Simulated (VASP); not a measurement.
Collinear spin orders of FeB (space group Cmcm), each at the geometry relaxed in the ferromagnetic state (one order's cell is shown).

Data:

```
FeB
1.0
    1.44720    -3.76389     0.00000
    1.44720     3.76389     0.00000
    0.00000     0.00000     2.94615
Fe B
2 2
Direct
  0.85697   0.14303   0.75000
  0.14303   0.85697   0.25000
  0.56927   0.43073   0.75000
  0.43073   0.56927   0.25000
```

Computed with PBE GGA, VASP's PBE PAW potentials (set 64) (plane waves; VASP). Settings: 520 eV cut-off, 12×12×10 Γ-centred mesh, Gaussian smearing of 0.050 eV, potentials Fe B.

The run has a spin-polarised start.

Problem. Which of these orders lies lowest, and by how much: ferromagnetic; moments of sites 2 reversed?

Solution. The order «ferromagnetic» lies lowest, by 23.0 meV/atom.
| order | energy over the lowest (meV/atom) | largest site moment (μB) |
|---|---|---|
| ferromagnetic | 0.0 | 1.44 |
| moments of sites 2 reversed | 23.0 | 1.21 |

The structure comes from a computed database's FeB entry (Cmcm); how it stands against other phases isn't given here. It was relaxed first.
